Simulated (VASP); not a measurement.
Input:

```yaml
crystal:
  lattice:
    - [4.04573, 0.00000, 0.00000]
    - [0.00000, 4.04573, 0.00000]
    - [0.00000, 0.00000, 4.04573]
  atoms:
    - { symbol: Tl, position: [0.00000, 0.02472, 0.00000] }
    - { symbol: Br, position: [0.50000, 0.50000, 0.50000] }
```

Computed with PBE GGA, VASP's PBE PAW potentials (set 64) (plane waves; VASP). Settings: 480 eV cut-off, 6×6×6 Γ-centred mesh, Gaussian smearing of 0.050 eV, potentials Tl_d Br.

Problem. Predict the energy per atom (σ→0).

Solution. 
energy per atom (σ→0): -2.772 eV/atom

Total energies compare only between runs with the same potentials, cut-off and functional.

The compound is TlBr in the CsCl type structure. This cell was strained or had an atom moved on purpose.
